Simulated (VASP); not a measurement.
Level of theory: PBEsol GGA, VASP's PBE PAW potentials (set 64) (plane waves; VASP).

The input files of a VASP run:

INCAR:
```
ALGO  =  Normal
EDIFF  =  1E-6
EDIFFG  =  -0.02
ENCUT  =  500
GGA  =  PS
IBRION  =  2
ISIF  =  3
ISMEAR  =  1
LASPH  =  .TRUE.
LCHARG  =  .FALSE.
LMAXMIX  =  4
LREAL  =  .FALSE.
LWAVE  =  .FALSE.
NELM  =  100
NSW  =  40
PREC  =  Accurate
PSTRESS  =  50
SIGMA  =  0.1
SYSTEM  =  Nb
```

### KPOINTS
```
Automatic mesh
0
Gamma
16 16 16
0 0 0
```

### POSCAR
```
Nb
1
   -1.6205671992     1.6205671992     1.6205671992
    1.6205671992    -1.6205671992     1.6205671992
    1.6205671992     1.6205671992    -1.6205671992
Nb
1
Direct
  0.0000000000   0.0000000000   0.0000000000
```

POTCAR, in this order: Nb_sv (PBE.64 set). Program: vasp_std.

Task: Predict the energy per atom (σ→0), volume per atom, band gap (on the k-mesh).

Result: 
```json
{
  "energy per atom (σ→0)": "-10.947 eV/atom",
  "band gap (on the k-mesh)": "none (metal, semimetal or under 0.01 eV)",
  "volume_per_atom": "17.01 Å³/atom"
}
```

File OSZICAR:
```
...
       N       E                     dE             d eps       ncg     rms          rms(c)
DAV:   1    -0.109479646079E+02   -0.18223E-02   -0.19882E-02  3528   0.226E+00    0.212E-01
DAV:   2    -0.109473575421E+02    0.60707E-03   -0.14954E-03  4302   0.558E-01    0.570E-02
DAV:   3    -0.109472934528E+02    0.64089E-04   -0.49436E-04  4450   0.252E-01    0.358E-02
DAV:   4    -0.109473061919E+02   -0.12739E-04   -0.14990E-05  3594   0.428E-02    0.201E-02
DAV:   5    -0.109473169875E+02   -0.10796E-04   -0.42582E-05  4834   0.465E-02    0.770E-03
DAV:   6    -0.109473165312E+02    0.45636E-06   -0.51187E-07  1698   0.105E-02
   3 F= -.10416481E+02 E0= -.10416548E+02  d E =-.819595E-05
```

The compound is Nb in the bcc structure. This run relaxes it under an external pressure of 5 GPa. F and E0 in the last line of OSZICAR therefore include the pressure–volume term (they are enthalpies), while the energy per atom in the result leaves it out. Symmetry was kept, so distortions that lower it aren't found.
